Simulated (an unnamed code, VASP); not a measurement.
# Cross-check of AlGaN2 between VASP and the unnamed code, part 2 of 2

Aim: how closely do two programs agree when they are given the same cell, functional and k mesh? Of the first pair: The structure shown is the start of the unnamed-code relaxation below; VASP solves that cell, so the two are compared at the walk's first step.

VASP 6.6.1 and the unnamed code.

So far: The structure; the unnamed code: relaxation, LDA.

### Step 3. VASP: single point, LDA, start cell, pair 1

Level of this step: LDA; plane waves and PAW (Al, N, Ga_d) (VASP).

The same cell, functional (in two slightly different forms), mesh and smearing now go to VASP, with its own data sets.

Lines of VASP's logs that name or quote its potential files are left out.

INCAR

```
SYSTEM = AlGaN2
PREC = Accurate
ENCUT = 520
EDIFF = 1E-06
NELM = 120
ISMEAR = -1
SIGMA = 0.02
LREAL = .FALSE.
ALGO = Normal
GGA = PW92
NBANDS = 68
LORBIT = 11
LWAVE = .FALSE.
LCHARG = .FALSE.
ISIF = 2
LASPH = .TRUE.
GGA_COMPAT = .FALSE.
EFERMI = MIDGAP
KPAR = 4
```

POSCAR

```
AlGaN2
1.0
    3.1869310000      0.0000000000      0.0000000000
    0.0000000000      3.1869310000      0.0000000000
    0.0000000000      0.0000000000     17.4441460000
Al N Ga
4 8 4
Direct
    0.0000000000      0.0000000000      0.0000000000
    0.5000000000      0.5000000000      0.1208162326
    0.0000000000      0.0000000000      0.2416324651
    0.5000000000      0.5000000000      0.3624486404
    0.5000000000      0.0000000000      0.0604081163
    0.0000000000      0.5000000000      0.1812243488
    0.5000000000      0.0000000000      0.3020405814
    0.0000000000      0.5000000000      0.4228567566
    0.5000000000      0.0000000000      0.5478567996
    0.0000000000      0.5000000000      0.6770405384
    0.5000000000      0.0000000000      0.8062243345
    0.0000000000      0.5000000000      0.9354080733
    0.0000000000      0.0000000000      0.4832648729
    0.5000000000      0.5000000000      0.6124486690
    0.0000000000      0.0000000000      0.7416324078
    0.5000000000      0.5000000000      0.8708162039
```

KPOINTS

```
Automatic mesh
0
Gamma
8 8 2
0 0 0
```

Potentials, in the order of the species: Al, N and Ga_d (LDA family, release 64).

Command:

```sh
> mpirun -np 4 vasp_std
```

Numbers of over 12 decimals in the logs are rounded to 6 here.

The program printed:

```text
[banner, memory and clock lines left out]
running    4 mpi-ranks, on    1 nodes
 distrk:  each k-point on    1 cores,    4 groups
 distr:  one band on    1 cores,    1 groups

 POSCAR found type information on POSCAR AlN Ga
 POSCAR found :  3 types and      16 ions
|                                                                             |
|               ----> ADVICE to this user running VASP <----                  |
|                                                                             |
|     You enforced a specific xc type in the INCAR file but a different       |
|     [... a line on the potential file left out ...]
|     I HOPE YOU KNOW WHAT YOU ARE DOING!                                     |
|                                                                             |

 LDA part: xc-table for (Slater(with rela. corr.)+PW92), standard interpolation
 POSCAR, INCAR and KPOINTS ok, starting setup
 FFT: planning ... GRIDC
 FFT: planning ... GRID_SOFT
 FFT: planning ... GRID
 WAVECAR not read
 entering main loop
       N       E                     dE             d eps       ncg     rms          rms(c)
DAV:   1     0.123903953993E+04    0.12390E+04   -0.43917E+04  7824   0.229E+03
DAV:   2     0.162651243405E+03   -0.10764E+04   -0.99714E+03  7136   0.680E+02
DAV:   3    -0.111804285196E+03   -0.27446E+03   -0.26007E+03  8112   0.223E+02
DAV:   4    -0.138137225115E+03   -0.26333E+02   -0.26019E+02  9004   0.736E+01
DAV:   5    -0.139090770145E+03   -0.95355E+00   -0.95033E+00  9184   0.143E+01    0.227E+01
DAV:   6    -0.120981655232E+03    0.18109E+02   -0.63067E+01 10996   0.551E+01    0.703E+00
DAV:   7    -0.121290126418E+03   -0.30847E+00   -0.73513E+00  8208   0.107E+01    0.539E+00
DAV:   8    -0.121088528287E+03    0.20160E+00   -0.93942E-01  9720   0.752E+00    0.135E+00
DAV:   9    -0.121035387840E+03    0.53140E-01   -0.24170E-01 10860   0.532E+00    0.483E-01
DAV:  10    -0.121037407201E+03   -0.20194E-02   -0.29096E-02  8080   0.960E-01    0.225E-01
DAV:  11    -0.121037540867E+03   -0.13367E-03   -0.34162E-03 10284   0.769E-01    0.803E-02
DAV:  12    -0.121037493236E+03    0.47631E-04   -0.58379E-04  9800   0.349E-01    0.462E-02
DAV:  13    -0.121037513316E+03   -0.20080E-04   -0.24507E-04  9364   0.948E-02    0.192E-02
DAV:  14    -0.121037512970E+03    0.34663E-06   -0.18260E-05  9984   0.787E-02    0.113E-02
DAV:  15    -0.121037512235E+03    0.73471E-06   -0.50651E-06  8184   0.362E-02
   1 F= -.12103751E+03 E0= -.12103751E+03  d E =0.000000E+00
```

OUTCAR, selected parts (step 3):

```text
ion  position               nearest neighbor table
   1  0.000  0.000  0.000-   5 1.91   5 1.91  12 1.95  12 1.95   2 3.09   2 3.09   2 3.09   2 3.09

  LATTYP: Found a simple tetragonal cell.
 ALAT       =     3.1869310000
 C/A-ratio  =     5.4736503552

 Subroutine GETGRP returns: Found  4 space group operations
 (whereof  4 operations were pure point group operations)

The static configuration has the point symmetry C_2v.

 Found     50 irreducible k-points:

   k-points           NKPTS =     50   k-points in BZ     NKDIM =     50   number of bands    NBANDS=     68

   dimension x,y,z NGX =    24 NGY =   24 NGZ =  140
   dimension x,y,z NGXF=    48 NGYF=   48 NGZF=  280

   ENCUT  =  520.0 eV  38.22 Ry    6.18 a.u.   5.93  5.93 32.43*2*pi/ulx,y,z

   NELECT =     104.0000    total number of electrons

 k-points in reciprocal lattice and weights: Automatic mesh
   0.00000000  0.00000000  0.00000000       0.008
   0.12500000  0.00000000  0.00000000       0.016
   0.00000000  0.12500000  0.00000000       0.016
   0.25000000  0.00000000  0.00000000       0.016
   0.00000000  0.25000000  0.00000000       0.016
   0.37500000  0.00000000  0.00000000       0.016
   0.00000000  0.37500000  0.00000000       0.016
   0.50000000  0.00000000  0.00000000       0.008
   0.00000000  0.50000000  0.00000000       0.008
[...]
-0.37500000  0.50000000  0.50000000       0.016
   0.50000000  0.50000000  0.50000000       0.008

 average (electrostatic) potential at core
       1 -71.0441       2 -71.1040       3 -71.0974       4 -71.0676       5 -61.0134
       6 -60.9960       7 -60.9923       8 -61.2477       9 -61.2429      10 -61.2490
      11 -61.2476      12 -60.9956      13 -64.1570      14 -64.0082      15 -64.0043
      16 -64.0280

 E-fermi :   6.7636

 k-point     1 :       0.0000    0.0000    0.0000
  band No.  band energies     occupation
    ...
     48       4.9478      2.00000
     49       4.9722      2.00000
     50       5.4437      2.00000
     51       5.5578      2.00000
     52       5.5668      2.00000
     53       7.9605      0.00000
     54       8.1778      0.00000
     55       9.1930      0.00000
     56       9.3743      0.00000
     57       9.4407      0.00000
    ...

 k-point     2 :       0.1250    0.0000    0.0000
  band No.  band energies     occupation
    ...
     48       4.8716      2.00000
     49       4.9560      2.00000
     50       5.1969      2.00000
     51       5.3651      2.00000
     52       5.5253      2.00000
     53       8.6689      0.00000
     54       8.7213      0.00000
     55       9.6656      0.00000
     56       9.6856      0.00000
     57       9.8918      0.00000
    ...

 k-point     3 :       0.0000    0.1250    0.0000
  band No.  band energies     occupation
    ...
     48       4.8595      2.00000
     49       4.9805      2.00000
     50       5.1912      2.00000
     51       5.3708      2.00000
     52       5.5340      2.00000
     53       8.6668      0.00000
     54       8.7401      0.00000
     55       9.6582      0.00000
     56       9.7108      0.00000
     57       9.8686      0.00000
    ...

  Total       -9.2684784     -8.8790783     -5.2012569      0.0000000      0.0000000      0.0000000
  in kB      -83.8154326    -80.2940630    -47.0352928      0.0000000      0.0000000      0.0000000
  external PRESSURE =     -70.3815961 kB  Pullay stress =       0.0000000 kB

  energy-cutoff  :      520.00
  volume of cell :      177.17
      direct lattice vectors                 reciprocal lattice vectors
     3.186931000  0.000000000  0.000000000     0.313781503  0.000000000  0.000000000
     0.000000000  3.186931000  0.000000000     0.000000000  0.313781503  0.000000000
     0.000000000  0.000000000 17.444146000     0.000000000  0.000000000  0.057325822

 POSITION                                       TOTAL-FORCE (eV/Angst)
 -----------------------------------------------------------------------------------
      0.00000      0.00000      0.00000         0.000000      0.000000     -1.059899
      1.59347      1.59347      2.10754         0.000000      0.000000      0.009865
      0.00000      0.00000      4.21507         0.000000      0.000000      0.010000
      1.59347      1.59347      6.32261         0.000000      0.000000      0.015965
      1.59347      0.00000      1.05377         0.000000      0.000000     -0.003106
      0.00000      1.59347      3.16130         0.000000      0.000000     -0.008093
      1.59347      0.00000      5.26884         0.000000      0.000000      0.033467
      0.00000      1.59347      7.37637         0.000000      0.000000     -1.037477
      1.59347      0.00000      9.55689         0.000000      0.000000      0.056484
      0.00000      1.59347     11.81039         0.000000      0.000000     -0.003462
      1.59347      0.00000     14.06389         0.000000      0.000000     -0.029230
      0.00000      1.59347     16.31740         0.000000      0.000000      0.946202
      0.00000      0.00000      8.43014         0.000000      0.000000      1.054803
      1.59347      1.59347     10.68364         0.000000      0.000000      0.002934
      0.00000      0.00000     12.93714         0.000000      0.000000      0.003468
      1.59347      1.59347     15.19064         0.000000      0.000000      0.008080
 -----------------------------------------------------------------------------------
    total drift:                                0.000000      0.000000     -0.000852

  FREE ENERGIE OF THE ION-ELECTRON SYSTEM (eV)
  ---------------------------------------------------
  free  energy   TOTEN  =      -121.0375122350 eV

  energy  without entropy=     -121.0375122350  energy(sigma->0) =     -121.03751224

 total charge
# of ion       s       p       d       tot
------------------------------------------
    1        0.370   0.425   0.000   0.795
    2        0.372   0.440   0.000   0.812
    3        0.372   0.440   0.000   0.812
    4        0.374   0.440   0.000   0.814
    5        1.209   2.583   0.000   3.792
    6        1.209   2.585   0.000   3.794
    7        1.209   2.585   0.000   3.794
    8        1.209   2.559   0.000   3.768
    9        1.209   2.488   0.000   3.697
   10        1.210   2.484   0.000   3.694
   11        1.210   2.485   0.000   3.694
   12        1.207   2.513   0.000   3.720
   13        0.802   0.950  10.196  11.949
   14        0.799   0.910  10.175  11.885
   15        0.799   0.910  10.176  11.884
   16        0.796   0.910  10.176  11.882
--------------------------------------------------
tot         14.357  25.709  40.723  80.789

[... 3 further parts left out ...]
```

The run ends at a pressure of -7.04 GPa, with forces up to 1.1 eV/Å.

### Step 4. Differences

Known differences besides the potentials themselves: the cutoff is 420 eV in the unnamed code and 520 eV in VASP; VASP's log shows a relativistic correction to its local exchange, the unnamed code's none. Total energies have different zeros and are not compared.

Forces on 7 of the 16 atoms, those with the largest forces and the largest differences (eV/Å; atoms numbered as in POSCAR):

```
atom       unnamed x, y, z          VASP x, y, z
 Al1  0.000, 0.000, -1.058  0.000, 0.000, -1.060
  N7   0.000, 0.000, 0.032   0.000, 0.000, 0.033
  N8  0.000, 0.000, -1.001  0.000, 0.000, -1.037
  N9   0.000, 0.000, 0.057   0.000, 0.000, 0.056
 N11  0.000, 0.000, -0.031  0.000, 0.000, -0.029
 N12   0.000, 0.000, 0.913   0.000, 0.000, 0.946
Ga13   0.000, 0.000, 1.046   0.000, 0.000, 1.055
```

The forces differ by 7.3 meV/Å r.m.s., which is 2.5 % of the r.m.s. force of 0.296 eV/Å (both taken over all components).

### Step 5. The unnamed code: relaxation, LDA

This run makes the geometry at which the two programs are then compared. The cell compared in this pair holds 173.39 Å³, against 177.17 Å³ for the pair before.

The structure compared here is the end of the unnamed-code relaxation.

This is the run of step 2 again, met here at its other cell.

### Step 6. VASP: single point, LDA, cell relaxed in part, pair 2

The same cell, functional (in two slightly different forms), mesh and smearing now go to VASP, with its own data sets.

INCAR: that of step 3 with these lines changed.

```diff
@@ -2,3 +2,3 @@
 PREC = Accurate
-ENCUT = 520
+ENCUT = 600
 EDIFF = 1E-06
```

POSCAR

```
AlGaN2
1.0
    3.1869311219      0.0000000000      0.0000000000
    0.0000000000      3.1869311219      0.0000000000
    0.0000000000      0.0000000000     17.0719052185
Al N Ga
4 8 4
Direct
    0.0000000000      0.0000000000      0.9974076228
    0.5000000000      0.5000000000      0.1185026028
    0.0000000000      0.0000000000      0.2397636600
    0.5000000000      0.5000000000      0.3608586399
    0.5000000000      0.0000000000      0.0578750314
    0.0000000000      0.5000000000      0.1791331314
    0.5000000000      0.0000000000      0.3003912314
    0.0000000000      0.5000000000      0.4208124489
    0.5000000000      0.0000000000      0.5503581833
    0.0000000000      0.5000000000      0.6791331314
    0.5000000000      0.0000000000      0.8079080794
    0.0000000000      0.5000000000      0.9374538138
    0.0000000000      0.0000000000      0.4857752114
    0.5000000000      0.5000000000      0.6147375451
    0.0000000000      0.0000000000      0.7435287177
    0.5000000000      0.5000000000      0.8724910514
```

KPOINTS is that of step 3.

Command:

```sh
> mpirun -np 4 vasp_std
```

The program printed:

```text
[banner, memory and clock lines left out]
running    4 mpi-ranks, on    1 nodes
[...]
[... a notice as in an earlier step ...]

 LDA part: xc-table for (Slater(with rela. corr.)+PW92), standard interpolation
 POSCAR, INCAR and KPOINTS ok, starting setup
[...]
entering main loop
       N       E                     dE             d eps       ncg     rms          rms(c)
DAV:   1     0.132045946252E+04    0.13205E+04   -0.47742E+04  4756   0.252E+03
DAV:   2     0.200453974730E+03   -0.11200E+04   -0.10376E+04  4136   0.739E+02
DAV:   3    -0.109040572816E+03   -0.30949E+03   -0.29446E+03  4948   0.242E+02
DAV:   4    -0.138275708429E+03   -0.29235E+02   -0.28855E+02  5132   0.789E+01
[...]
DAV:  13    -0.121170555929E+03   -0.31876E-04   -0.35674E-04  5496   0.108E-01    0.206E-02
DAV:  14    -0.121170555082E+03    0.84626E-06   -0.25809E-05  6000   0.131E-01    0.123E-02
DAV:  15    -0.121170554259E+03    0.82377E-06   -0.73686E-06  5204   0.286E-02
   1 F= -.12117055E+03 E0= -.12117055E+03  d E =0.000000E+00
```

OUTCAR, selected parts (step 6):

```text
  Total       -5.7753372     -5.7753372      0.5348265      0.0000000      0.0000000      0.0000000
  in kB      -53.3655004    -53.3655004      4.9419247      0.0000000      0.0000000      0.0000000
  external PRESSURE =     -33.9296921 kB  Pullay stress =       0.0000000 kB

 POSITION                                       TOTAL-FORCE (eV/Angst)
 -----------------------------------------------------------------------------------
      0.00000      0.00000     17.02765         0.000000      0.000000      0.004015
      1.59347      1.59347      2.02307         0.000000      0.000000      0.000422
      0.00000      0.00000      4.09322         0.000000      0.000000     -0.000422
      1.59347      1.59347      6.16054         0.000000      0.000000     -0.004015
      1.59347      0.00000      0.98804         0.000000      0.000000     -0.000783
      0.00000      1.59347      3.05814         0.000000      0.000000      0.000000
      1.59347      0.00000      5.12825         0.000000      0.000000      0.000783
      0.00000      1.59347      7.18407         0.000000      0.000000     -0.026625
      1.59347      0.00000      9.39566         0.000000      0.000000     -0.002082
      0.00000      1.59347     11.59410         0.000000      0.000000      0.000000
      1.59347      0.00000     13.79253         0.000000      0.000000      0.002082
      0.00000      1.59347     16.00412         0.000000      0.000000      0.026625
      0.00000      0.00000      8.29311         0.000000      0.000000     -0.002271
      1.59347      1.59347     10.49474         0.000000      0.000000     -0.000210
      0.00000      0.00000     12.69345         0.000000      0.000000      0.000210
      1.59347      1.59347     14.89508         0.000000      0.000000      0.002271
 -----------------------------------------------------------------------------------
    total drift:                                0.000000      0.000000      0.000274

  FREE ENERGIE OF THE ION-ELECTRON SYSTEM (eV)
  ---------------------------------------------------
  free  energy   TOTEN  =      -121.1705542587 eV

  energy  without entropy=     -121.1705542587  energy(sigma->0) =     -121.17055426

[... 3 further parts left out ...]
[key lines of the parts left out:]
E-fermi :   6.9389
```

The run ends at a pressure of -3.39 GPa, with forces up to 0.027 eV/Å.

### Step 7. Differences

What differs besides the data sets and the points named for the pairs above, as far as they apply: the cutoff is 420 eV in the unnamed code and 600 eV in VASP; the unnamed code's pressure holds a Pulay correction, VASP's none. Total energies have different zeros and are not compared.

Both answers:

```
              quantity  unnamed  VASP  difference
        pressure (GPa)   -3.91  -3.39       -0.52
gap on the k mesh (eV)   2.583  2.596      -0.013
```

The largest component of a force difference here is 26 meV/Å. A gap on the mesh is an upper bound, since the band edges may lie between its points.

### Step 8. What came out

```json
{"r.m.s. force difference (single point, LDA, start cell, pair 1)": "2.5 % of the r.m.s. force", "difference in gap on the k mesh (single point, LDA, cell relaxed in part, pair 2)": "-0.013 eV", "difference in pressure (single point, LDA, cell relaxed in part, pair 2)": "-0.52 GPa"}
```

**Reading.** The r.m.s. force difference is 2.5 % of the r.m.s. force (single point, LDA, start cell, pair 1), within the 3 % picked in this series as the mark of a large difference. How closely two codes agree says nothing of how well the functional describes the real material.

[Lines on the potential files, build, host, timing and source positions are cut from VASP's logs without a mark.]

[Logs are printed without paths, hosts, clocks, repeated set-up lines and the standing remarks that a program may print on its own settings, such as how far it seeks lower states.]

[Hosts, paths, dates, database ids (printed as entryN), source tags and the programs' standing remarks are cut or masked in the printed files.]

[VASP runs that did not converge can be left out without a line of their own.]
